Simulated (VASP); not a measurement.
OSZICAR of a VASP run on Al with slid (111) planes (nine atoms, unrelaxed):

OSZICAR:
```
       N       E                     dE             d eps       ncg     rms          rms(c)
DAV:   1    -0.335490269525E+02   -0.33549E+02   -0.14273E-02  4870   0.465E-01    0.110E-01
DAV:   2    -0.335903401977E+02   -0.41313E-01   -0.43426E-01  5134   0.261E+00    0.491E-01
DAV:   3    -0.335464755712E+02    0.43865E-01   -0.26040E-01  5458   0.209E+00    0.184E-02
DAV:   4    -0.335469976233E+02   -0.52205E-03   -0.58970E-03  4976   0.197E-01    0.101E-02
DAV:   5    -0.335470175535E+02   -0.19930E-04   -0.33924E-04  5036   0.472E-02    0.722E-03
DAV:   6    -0.335470178268E+02   -0.27334E-06   -0.53291E-05  4390   0.169E-02    0.523E-03
DAV:   7    -0.335470180839E+02   -0.25710E-06   -0.13680E-05  3530   0.832E-03    0.453E-03
DAV:   8    -0.335470195685E+02   -0.14846E-05   -0.59234E-06  2648   0.535E-03    0.595E-03
DAV:   9    -0.335470179369E+02    0.16316E-05   -0.49871E-06  3970   0.820E-03    0.254E-03
DAV:  10    -0.335470173932E+02    0.54372E-06   -0.41346E-06  4156   0.776E-03
   1 F= -.33547017E+02 E0= -.33547055E+02  d E =0.114198E-03
```

### Question
Which electronic solver shows in the log?

### Answer
It is blocked Davidson (ALGO = Normal, or the opening steps of other solvers). The INCAR had ALGO = Normal.

### Question
Can the final energy be trusted as converged?

### Answer
Self-consistency was reached. It stopped with EDIFF = 1E-6, NELM = 100 (PBE GGA, plane waves, VASP's PBE PAW potentials (set 64)).

The cell holds nine (111) layers of fcc Al, slid along <112> at one plane and not relaxed, so the energy isn't that of perfect fcc Al. VASP warned that the highest band is occupied, so more bands are needed.
